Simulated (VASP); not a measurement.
VASP runs on MgSe (space group P6_3mc) share one base input (PBE GGA, plane waves, VASP's PBE PAW potentials (set 64)) and change the settings named in each case.

INCAR:
```
ALGO  =  Normal
ISMEAR  =  0   ! Gaussian
LWAVE  =  .False.
ISIF  =  2
SIGMA  =  0.05   ! width (eV)
SYSTEM  =  MgSe
LREAL  =  .False.
ENCUT  =  400   ! plane-wave cut-off (eV)
EDIFF  =  1E-6
NELM  =  100
LMAXMIX  =  4
GGA  =  PE
LCHARG  =  .False.
LASPH  =  .True.   ! aspherical one-centre terms
PREC  =  Accurate
```

File KPOINTS:
```
Automatic mesh
0
Gamma
6 6 3
0 0 0
```

POSCAR:
```
MgSe
1
    4.2214700000     0.0000000000     0.0000000000
   -2.1107350000     3.6559000000     0.0000000000
    0.0000000000     0.0000000000     6.8167200000
Mg Se
2 2
Direct
  0.6666670000   0.3333330000   0.4983100000
  0.3333330000   0.6666670000   0.9983100000
  0.6666670000   0.3333330000   0.8766900000
  0.3333330000   0.6666670000   0.3766900000
```

POTCAR, in this order: Mg Se (PBE.64 set). Program: vasp_std.

```tsv
change	E(σ→0) (eV/atom)	largest force (eV/Å)	−TS (eV)
base run	-3.7625	0.010	0.0000
NELECT = 15.5	___	___	___
NELECT = 15.9	-3.7787	0.029	-0.0026
NELECT = 15.98	-3.7661	0.018	-0.0006
NELECT = 16.02	-3.7453	0.010	-0.0001
NELECT = 16.1	-3.6575	0.013	-0.0015
NELECT = 16.5	-3.2025	0.017	-0.0031
```

### Question
Fill in the missing entries.

### Answer

- NELECT = 15.5, E(σ→0) (eV/atom): -3.8241
- NELECT = 15.5, largest force (eV/Å): 0.015
- NELECT = 15.5, −TS (eV): -0.0048

The neutral cell has 16 valence electrons. Charged cells carry a uniform compensating background, and their energies depend on the arbitrary zero of the mean potential, so a lower energy with fewer electrons doesn't mean a more stable crystal. The 6×6×3 mesh is coarse for partly filled band edges: the small changes in force and −TS hold for this mesh only.

Left out are runs that ran out of time, are held back, or changed the cell or the kind of run, fixed moments of cells without a moment, rows past the twelfth, gaps on odd meshes, pressures of charged cells and columns that move by less than the noise.

The structure comes from a computed database's MgSe entry (P6_3mc); how it stands against other phases isn't given here. The cell was not relaxed at this level.
